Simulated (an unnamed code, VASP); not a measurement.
## Be9Al16S9N16 (BeS(110)/AlN(11-20) interface) in two plane-wave programs

One calculation is typed for both programs; each brings its own data sets and cutoff. How far apart do they land? The cell is taken from a series of runs on this material, whose earlier steps may have relaxed or scaled it; both programs get it as it stands.

Program: the unnamed code. Level of theory: plane waves, with VASP 6.6.1 beside it; single point at PBEsol. Results are calculated unless marked as measured.

### 1. The structure

The cell holds 200 atoms: 36 Be, 36 S, 64 Al and 64 N. Its edges and angles: a = 14.184 Å, b = 14.184 Å, c = 13.884 Å, α = 90.0°, β = 90.0°, γ = 86.6°. Zinc-blende BeS(110), 3 repeat layers, 12 surface cells, strained +0.00 and +0.00 %; wurtzite AlN(11-20), 4 layers, 8 cells, -3.38 and -3.38 %; outer planes 2.83 A apart and 2.82 A at the second interface of the periodic stack; (so at first; earlier steps may have moved the atoms), displaced by a Gaussian of 0.02 A. The structure's axis is c.

### 2. VASP: single point, PBEsol

A single point gives forces, pressure and levels at one fixed geometry, so differences don't come from the geometry; what else differs is listed under the comparison.

Lines of VASP's logs that name or quote its potential files are left out.

The input, INCAR:

```
SYSTEM = Be9Al16S9N16
PREC = Accurate
ENCUT = 520
EDIFF = 1E-05
NELM = 100
ISMEAR = -1
SIGMA = 0.025
LREAL = Auto
ALGO = Fast
GGA = PS
NBANDS = 540
LORBIT = 11
LWAVE = .FALSE.
LCHARG = .FALSE.
ISIF = 2
```

The input, POSCAR:

```
Be9Al16S9N16
1.0
   14.1838000000      0.0000000000      0.0000000000
    0.8343400000     14.1592400000      0.0000000000
    0.0000000000      0.0000000000     13.8841100000
Be S Al N
36 36 64 64
Direct
    0.4148700000      0.9147000000      0.0029800000
    0.6268000000      0.8726800000      0.1240300000
    0.4170500000      0.9161300000      0.2484900000
    0.8346800000      0.8339700000      0.9982000000
    0.0437000000      0.7917100000      0.1250000000
    0.8332200000      0.8302400000      0.2473900000
    0.2502400000      0.7491900000      0.0001800000
    0.4593400000      0.7084700000      0.1212300000
    0.2495900000      0.7481100000      0.2467400000
    0.6665300000      0.6680300000      0.0009300000
    0.8724900000      0.6268900000      0.1253300000
    0.6679000000      0.6658100000      0.2453800000
    0.0842300000      0.5812900000      0.0001400000
    0.2930300000      0.5403000000      0.1270300000
    0.0821800000      0.5822400000      0.2484700000
    0.5019100000      0.4970000000      0.0013200000
    0.7088700000      0.4575200000      0.1250800000
    0.5012800000      0.4964600000      0.2479700000
    0.9179200000      0.4167500000      0.0016100000
    0.1272800000      0.3719600000      0.1231700000
    0.9151600000      0.4157300000      0.2473800000
    0.3338600000      0.3350200000      0.9991600000
    0.5398000000      0.2913600000      0.1231200000
    0.3350100000      0.3308100000      0.2481100000
    0.7508700000      0.2494200000      0.0008000000
    0.9565600000      0.2083700000      0.1241100000
    0.7513600000      0.2508700000      0.2483600000
    0.1666400000      0.1652500000      0.9995300000
    0.3764600000      0.1268700000      0.1217700000
    0.1665000000      0.1660300000      0.2489700000
[... 164 atom lines left out ...]
    0.5592800000      0.5607300000      0.5675200000
    0.5184400000      0.7684300000      0.5660400000
    0.6836900000      0.6883200000      0.6824200000
    0.6421900000      0.8952500000      0.6832300000
    0.5581100000      0.5614100000      0.7972800000
    0.5190600000      0.7691700000      0.7980300000
```

The input, KPOINTS:

```
Automatic mesh
0
Gamma
1 1 1
0 0 0
```

PAW data sets: Be, S, Al and N (PBE family, release 64).

Run with:

```sh
$ export OMP_NUM_THREADS=5
$ mpirun -np 1 vasp_gam
```

Numbers of over 12 decimals in the logs are rounded to 6 here.

Output:

```text
[banner, memory and clock lines left out]
running    1 mpi-ranks, on    1 nodes
[...]
Offloading initialized ...    1 GPUs detected
[...]
|                                                                             |
|               ----> ADVICE to this user running VASP <----                  |
|                                                                             |
|     You enforced a specific xc type in the INCAR file but a different       |
|     [... a line on the potential file left out ...]
|     I HOPE YOU KNOW WHAT YOU ARE DOING!                                     |
|                                                                             |

 LDA part: xc-table for (Slater+PW92), standard interpolation
 POSCAR, INCAR and KPOINTS ok, starting setup
[...]
entering main loop
       N       E                     dE             d eps       ncg     rms          rms(c)
DAV:   1     0.579643660319E+04    0.57964E+04   -0.40076E+05  1080   0.138E+03
DAV:   2    -0.640284599822E+03   -0.64367E+04   -0.60409E+04  1372   0.293E+02
DAV:   3    -0.145323968042E+04   -0.81296E+03   -0.79914E+03  1376   0.115E+02
DAV:   4    -0.148255514726E+04   -0.29315E+02   -0.29129E+02  1288   0.246E+01
[...]
RMM:  15    -0.127696953299E+04   -0.62856E-04   -0.79284E-04  1508   0.306E-02    0.442E-02
RMM:  16    -0.127696952876E+04    0.42332E-05   -0.12213E-04  1301   0.134E-02    0.134E-02
RMM:  17    -0.127696952975E+04   -0.98691E-06   -0.23978E-05   980   0.706E-03
   1 F= -.12769695E+04 E0= -.12769695E+04  d E =-.639520E-06
```

Parts of OUTCAR (step 2):

```text
  FREE ENERGIE OF THE ION-ELECTRON SYSTEM (eV)
  ---------------------------------------------------
  free  energy   TOTEN  =     -1276.9695297485 eV

  energy  without entropy=    -1276.9695291090  energy(sigma->0) =    -1276.96952943
```

The run ends at a pressure of -1.08 GPa, with forces up to 2.6 eV/Å.

[end of part 1 of 2]

[Lines on the potential files, build, host, timing and source positions are cut from VASP's logs without a mark.]

[Logs are printed without paths, hosts, clocks, repeated set-up lines and the standing remarks that a program may print on its own settings, such as how far it seeks lower states.]

[Hosts, paths, dates, database ids (printed as entryN), source tags and the programs' standing remarks are cut or masked in the printed files.]
